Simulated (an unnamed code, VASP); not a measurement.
# Cross-check of Ga8Si3O18 between VASP and the unnamed code, part 2 of 3

One calculation is typed for both programs; each brings its own data sets. How far apart do they land? Of the first pair: The structure shown is the start of the unnamed-code relaxation below; VASP solves that cell, so the two are compared at the walk's first step.

VASP 6.6.1 and the unnamed code.

So far: The starting structure; the unnamed code: relaxation, PBE.

### 3. VASP: single point, PBE, start cell, pair 1

Level of this step: PBE; plane waves and PAW (Si, Ga_d, O) (VASP).

The same cell, functional, mesh and smearing now go to VASP, with its own data sets.

Lines of VASP's logs that name or quote its potential files are left out.

The input, INCAR:

```
SYSTEM = Ga8Si3O18
PREC = Accurate
ENCUT = 520
EDIFF = 1E-06
NELM = 120
ISMEAR = -1
SIGMA = 0.05
LREAL = .FALSE.
ALGO = Normal
GGA = PE
NBANDS = 132
LORBIT = 11
LWAVE = .FALSE.
LCHARG = .FALSE.
ISIF = 2
LASPH = .TRUE.
GGA_COMPAT = .FALSE.
EFERMI = MIDGAP
KPAR = 4
```

The input, POSCAR:

```
Ga8Si3O18
1.0
    7.0477060000      0.0000000000      0.0000000000
    0.0000000000      7.0477060000      0.0000000000
    0.0000000000      0.0000000000      7.0477060000
Si Ga O
3 8 18
Direct
    0.4124869851      0.8421869471      0.2628409868
    0.9863660601      0.2348829534      0.6323720087
    0.6260049724      0.2017789902      0.8948369867
    0.1264479534      0.6576210756      0.5725600642
    0.8771360497      0.4688739854      0.1329209817
    0.8053190641      0.0532079516      0.2557910333
    0.7226369829      0.6940709502      0.5122059575
    0.5981679713      0.7289020002      0.8986319804
    0.1720690392      0.1425180051      0.0352819769
    0.2920459508      0.5128280039      0.9436240672
    0.9832519972      0.8418879845      0.8786860576
    0.2707780376      0.7617700001      0.4120029979
    0.6236989738      0.9732189453      0.9016309704
    0.9358429537      0.1570109480      0.4291779481
    0.4310500466      0.3127170742      0.8995099966
    0.7352959956      0.2547279923      0.1017359407
    0.4517929664      0.6703379795      0.0990160486
    0.6289809762      0.8902960765      0.3527760664
    0.8476099883      0.5615519433      0.3524830633
    0.9753440339      0.9563110323      0.1030729715
    0.9128600143      0.7912330622      0.6375739851
    0.3410989335      0.0322520548      0.1667880300
    0.1920290092      0.7110089439      0.8461209931
    0.8168019495      0.6394809886      0.9670170691
    0.0866809711      0.0964239995      0.7983260085
    0.1076229627      0.3866710672      0.0695460338
    0.5546150762      0.6409780714      0.6797089720
    0.1156349314      0.4203949484      0.6208810356
    0.7778240182      0.2683460405      0.7379009567
```

The input, KPOINTS:

```
Automatic mesh
0
Gamma
2 2 2
0 0 0
```

The projector-augmented-wave data sets are Si, Ga_d and O (PBE family, release 64).

Started as:

```
$ mpirun -np 4 vasp_std
```

Numbers of over 12 decimals in the logs are rounded to 6 here.

Log:

```text
[banner, memory and clock lines left out]
running    4 mpi-ranks, on    1 nodes
 distrk:  each k-point on    1 cores,    4 groups
 distr:  one band on    1 cores,    1 groups

 POSCAR found type information on POSCAR SiGaO
 POSCAR found :  3 types and      29 ions
|                                                                             |
|               ----> ADVICE to this user running VASP <----                  |
|                                                                             |
|     You have a (more or less) 'large supercell' and for larger cells it     |
|     might be more efficient to use real-space projection operators.         |
|     Therefore, try LREAL= Auto in the INCAR file.                           |
|     Mind: For very accurate calculation, you might also keep the            |
|     reciprocal projection scheme (i.e. LREAL=.FALSE.).                      |
|                                                                             |

 LDA part: xc-table for (Slater+PW92), standard interpolation
 POSCAR, INCAR and KPOINTS ok, starting setup
 FFT: planning ... GRIDC
 FFT: planning ... GRID_SOFT
 FFT: planning ... GRID
 WAVECAR not read
 entering main loop
       N       E                     dE             d eps       ncg     rms          rms(c)
DAV:   1     0.419625672278E+04    0.41963E+04   -0.91183E+04  2440   0.270E+03
DAV:   2     0.104043734879E+04   -0.31558E+04   -0.29092E+04  2112   0.878E+02
DAV:   3    -0.803055414457E+02   -0.11207E+04   -0.10659E+04  2804   0.333E+02
DAV:   4    -0.205986647484E+03   -0.12568E+03   -0.12417E+03  2528   0.125E+02
DAV:   5    -0.213980030955E+03   -0.79934E+01   -0.79557E+01  3072   0.331E+01    0.369E+01
DAV:   6    -0.180671617992E+03    0.33308E+02   -0.11634E+02  3992   0.820E+01    0.128E+01
DAV:   7    -0.182124979890E+03   -0.14534E+01   -0.23381E+01  2520   0.158E+01    0.784E+00
DAV:   8    -0.182073013104E+03    0.51967E-01   -0.37314E+00  3288   0.162E+01    0.253E+00
DAV:   9    -0.181964356313E+03    0.10866E+00   -0.71972E-01  3280   0.113E+01    0.824E-01
DAV:  10    -0.181973556962E+03   -0.92006E-02   -0.29755E-01  2992   0.262E+00    0.388E-01
DAV:  11    -0.181978180033E+03   -0.46231E-02   -0.36940E-02  2440   0.196E+00    0.318E-01
DAV:  12    -0.181979458655E+03   -0.12786E-02   -0.12353E-02  3080   0.829E-01    0.181E-01
DAV:  13    -0.181979770458E+03   -0.31180E-03   -0.55869E-03  3024   0.697E-01    0.650E-02
DAV:  14    -0.181979827621E+03   -0.57163E-04   -0.10001E-03  2992   0.425E-01    0.260E-02
DAV:  15    -0.181979876489E+03   -0.48868E-04   -0.73104E-04  2856   0.154E-01    0.180E-02
DAV:  16    -0.181979873634E+03    0.28552E-05   -0.80922E-05  2640   0.811E-02    0.100E-02
DAV:  17    -0.181979874775E+03   -0.11418E-05   -0.51278E-05  3000   0.500E-02    0.105E-02
DAV:  18    -0.181979874075E+03    0.69991E-06   -0.13031E-05  2448   0.319E-02    0.730E-03
DAV:  19    -0.181979873499E+03    0.57605E-06   -0.80147E-06  2768   0.270E-02
   1 F= -.18197987E+03 E0= -.18197987E+03  d E =-.530842E-14
```

OUTCAR, selected parts (step 3):

```text
ion  position               nearest neighbor table
   1  0.412  0.842  0.263-  12 1.56  22 1.58  18 1.69  17 1.70   8 2.99   7 2.99
   2  0.986  0.235  0.632-  14 1.57  28 1.60  29 1.66  25 1.68
   3  0.626  0.202  0.895-  15 1.58  29 1.61  13 1.61  16 1.69   6 3.03
   4  0.126  0.658  0.573-  12 1.69  28 1.71  21 1.83  23 2.02  11 2.71   7 2.89
   5  0.877  0.469  0.133-  19 1.69  24 1.73  26 1.78  16 1.82
   6  0.805  0.053  0.256-  14 1.70  20 1.75  18 1.82  16 1.85   3 3.03
   7  0.723  0.694  0.512-  19 1.71  27 1.71  21 1.75  18 1.90   8 2.87   4 2.89   1 2.99
   8  0.598  0.729  0.899-  27 1.69  13 1.73  24 1.73  17 1.80  10 2.66  11 2.83   7 2.87   1 2.99

  LATTYP: Found a simple cubic cell.
 ALAT       =     7.0477060000

 Subroutine GETGRP returns: Found  1 space group operations
 (whereof  1 operations were pure point group operations)

The static configuration has the point symmetry C_1 .

 Found      8 irreducible k-points:

   k-points           NKPTS =      8   k-points in BZ     NKDIM =      8   number of bands    NBANDS=    132

   dimension x,y,z NGX =    54 NGY =   54 NGZ =   54
   dimension x,y,z NGXF=   108 NGYF=  108 NGZF=  108

   ENCUT  =  520.0 eV  38.22 Ry    6.18 a.u.  13.10 13.10 13.10*2*pi/ulx,y,z

   NELECT =     224.0000    total number of electrons

 k-points in reciprocal lattice and weights: Automatic mesh
   0.00000000  0.00000000  0.00000000       0.125
   0.50000000  0.00000000  0.00000000       0.125
   0.00000000  0.50000000  0.00000000       0.125
   0.00000000  0.00000000  0.50000000       0.125
   0.50000000  0.50000000  0.00000000       0.125
   0.00000000  0.50000000  0.50000000       0.125
   0.50000000  0.00000000  0.50000000       0.125
   0.50000000  0.50000000  0.50000000       0.125

 average (electrostatic) potential at core
       1 -86.0160       2 -85.6122       3 -85.8854       4 -65.9051       5 -65.5501
       6 -66.1297       7 -65.3856       8 -65.5214       9 -66.2104      10 -66.4591
      11 -65.6765      12 -71.6537      13 -71.4332      14 -71.3470      15 -72.1630
      16 -72.3160      17 -72.4117      18 -72.7163      19 -70.6436      20 -71.3898
      21 -71.5391      22 -71.4962      23 -71.5893      24 -71.2200      25 -71.7559
      26 -72.2940      27 -70.5192      28 -71.4010      29 -71.4337

 E-fermi :   4.1961

 k-point     1 :       0.0000    0.0000    0.0000
  band No.  band energies     occupation
    ...
    108       1.8414      2.00000
    109       1.9090      2.00000
    110       2.0553      2.00000
    111       2.2817      2.00000
    112       2.3628      2.00000
    113       5.8657      0.00000
    114       8.7345      0.00000
    115       8.8426      0.00000
    116       9.2284      0.00000
    117       9.5292      0.00000
    ...

 k-point     2 :       0.5000    0.0000    0.0000
  band No.  band energies     occupation
    ...
    108       1.7702      2.00000
    109       1.8813      2.00000
    110       2.0660      2.00000
    111       2.2590      2.00000
    112       2.3318      2.00000
    113       7.1738      0.00000
    114       7.3553      0.00000
    115       8.9672      0.00000
    116       9.0853      0.00000
    117       9.4372      0.00000
    ...

 k-point     3 :       0.0000    0.5000    0.0000
  band No.  band energies     occupation
    ...
    108       1.8220      2.00000
    109       1.9748      2.00000
    110       2.0559      2.00000
    111       2.2273      2.00000
    112       2.3497      2.00000
    113       7.0152      0.00000
    114       7.4551      0.00000
    115       8.8489      0.00000
    116       9.1609      0.00000
    117       9.5347      0.00000
    ...

  Total       53.2623251     53.2769304     51.9719606     -2.7186607      0.8478202      1.0915316
  in kB      243.7739904    243.8408371    237.8681782    -12.4429184      3.8803512      4.9957830
  external PRESSURE =     241.8276686 kB  Pullay stress =       0.0000000 kB

  energy-cutoff  :      520.00
  volume of cell :      350.06
      direct lattice vectors                 reciprocal lattice vectors
     7.047706000  0.000000000  0.000000000     0.141890141  0.000000000  0.000000000
     0.000000000  7.047706000  0.000000000     0.000000000  0.141890141  0.000000000
     0.000000000  0.000000000  7.047706000     0.000000000  0.000000000  0.141890141

 POSITION                                       TOTAL-FORCE (eV/Angst)
 -----------------------------------------------------------------------------------
      2.90709      5.93549      1.85243         0.295270     -0.034389     -0.832461
      6.95162      1.65539      4.45677        -0.986457     -0.012370      1.512521
      4.41190      1.42208      6.30655         1.766569     -0.906183      0.243892
      0.89117      4.63472      4.03523        -0.448164      0.642728      0.563884
      6.18180      3.30449      0.93679        -0.278846     -0.464995      0.167188
      5.67565      0.37499      1.80274        -1.676653     -0.647895     -0.561964
      5.09293      4.89161      3.60988        -1.502195     -0.248874     -0.647766
      4.21571      5.13709      6.33329        -0.550834      0.698421      0.298403
      1.21269      1.00442      0.24866        -0.929570     -0.057853     -0.045088
      2.05825      3.61426      6.65039         0.025564     -0.261852      0.623317
      6.92967      5.93338      6.19272        -2.005493      0.512675      0.484882
      1.90836      5.36873      2.90368         0.941672      0.537152     -0.952790
      4.39565      6.85896      6.35443         0.022164      2.844094     -0.248784
      6.59555      1.10657      3.02472         1.844812      0.639331      1.291267
      3.03791      2.20394      6.33948        -0.237612     -1.189043     -0.606470
      5.18215      1.79525      0.71700        -1.434970     -0.278547     -0.157142
      3.18410      4.72435      0.69784        -0.744146     -0.232059      2.247676
      4.43287      6.27455      2.48626        -1.678006      0.107926     -0.352844
      5.97371      3.95765      2.48420         1.228454     -0.449407      1.354499
      6.87394      6.73980      0.72643         1.505076      0.027369      0.621921
      6.43357      5.57638      4.49343         1.041945      1.671809     -0.452588
      2.40397      0.22730      1.17547         2.121578     -0.275163      1.240823
      1.35336      5.01098      5.96321         1.458483      1.077390     -2.039823
      5.75658      4.50687      6.81525         1.743205      0.373359     -0.719051
      0.61090      0.67957      5.62637         0.329632     -0.270457     -2.439934
      0.75849      2.72514      0.49014         0.780732     -0.133337      0.890393
      3.90876      4.51742      4.79039        -2.989120     -1.875794     -1.483874
      0.81496      2.96282      4.37579         0.595221     -2.489979      0.692060
      5.48188      1.89122      5.20051        -0.238309      0.695943     -0.692148
 -----------------------------------------------------------------------------------
    total drift:                               -0.001019     -0.001929     -0.002896

  FREE ENERGIE OF THE ION-ELECTRON SYSTEM (eV)
  ---------------------------------------------------
  free  energy   TOTEN  =      -181.9798734993 eV

  energy  without entropy=     -181.9798734993  energy(sigma->0) =     -181.97987350

 total charge
# of ion       s       p       d       tot
------------------------------------------
    1        0.654   1.005   0.000   1.660
    2        0.647   0.992   0.000   1.639
    3        0.651   1.007   0.000   1.658
    4        0.733   0.949  10.375  12.057
    5        0.758   1.049  10.430  12.237
    6        0.734   0.981  10.388  12.103
    7        0.773   1.048  10.424  12.244
    8        0.785   1.124  10.483  12.392
    9        0.733   0.928  10.358  12.019
   10        0.744   0.952  10.378  12.073
   11        0.724   0.941  10.402  12.066
   12        1.545   3.692   0.000   5.237
   13        1.548   3.659   0.000   5.207
   14        1.548   3.685   0.000   5.234
   15        1.549   3.665   0.000   5.214
   16        1.550   3.647   0.000   5.197
   17        1.552   3.628   0.000   5.180
   18        1.549   3.622   0.000   5.171
   19        1.546   3.610   0.000   5.156
   20        1.556   3.602   0.000   5.157
   21        1.557   3.629   0.000   5.186
   22        1.550   3.675   0.000   5.225
   23        1.557   3.623   0.000   5.180
   24        1.553   3.645   0.000   5.198
   25        1.551   3.626   0.000   5.177
   26        1.548   3.622   0.000   5.170
   27        1.554   3.586   0.000   5.140
   28        1.550   3.663   0.000   5.214
   29        1.547   3.690   0.000   5.237
--------------------------------------------------
tot         35.847  76.545  83.238 195.629

[... 3 further parts left out ...]
```

The run ends at a pressure of 24.18 GPa, with forces up to 3.8 eV/Å.

### 4. Side by side

Known differences besides the potentials themselves: the cutoff is 420 eV in the unnamed code and 520 eV in VASP. Total energies have different zeros and are not compared.

Forces on 10 of the 29 atoms, those with the largest forces and the largest differences (eV/Å; atoms numbered as in POSCAR):

```
atom         unnamed x, y, z            VASP x, y, z
 Ga4    -0.522, 0.673, 0.648    -0.448, 0.643, 0.564
 Ga6  -1.745, -0.664, -0.625  -1.677, -0.648, -0.562
 Ga9  -1.011, -0.049, -0.083  -0.930, -0.058, -0.045
 O13    0.034, 2.903, -0.252    0.022, 2.844, -0.249
 O14     1.892, 0.678, 1.347     1.845, 0.639, 1.291
 O22    2.160, -0.316, 1.288    2.122, -0.275, 1.241
 O23    1.441, 1.083, -2.076    1.458, 1.077, -2.040
 O25   0.327, -0.290, -2.421   0.330, -0.270, -2.440
 O27  -2.985, -1.879, -1.487  -2.989, -1.876, -1.484
 O28    0.585, -2.550, 0.695    0.595, -2.490, 0.692
```

The forces differ by 31 meV/Å r.m.s., which is 2.8 % of the r.m.s. force of 1.116 eV/Å (both taken over all components).

### 5. The unnamed code: relaxation, PBE

This run makes the geometry at which the two programs are then compared. The cell compared in this pair holds 383.49 Å³, against 350.06 Å³ for the pair before.

The structure compared here is the end of the unnamed-code relaxation.

This is the run of step 2 again, met here at its other cell.

(Part 2 of 3 ends here.)

[Lines on the potential files, build, host, timing and source positions are cut from VASP's logs without a mark.]

[Logs are printed without paths, hosts, clocks, repeated set-up lines and the standing remarks that a program may print on its own settings, such as how far it seeks lower states.]

[Hosts, paths, dates, database ids (printed as entryN), source tags and the programs' standing remarks are cut or masked in the printed files.]

[VASP runs that did not converge can be left out without a line of their own.]
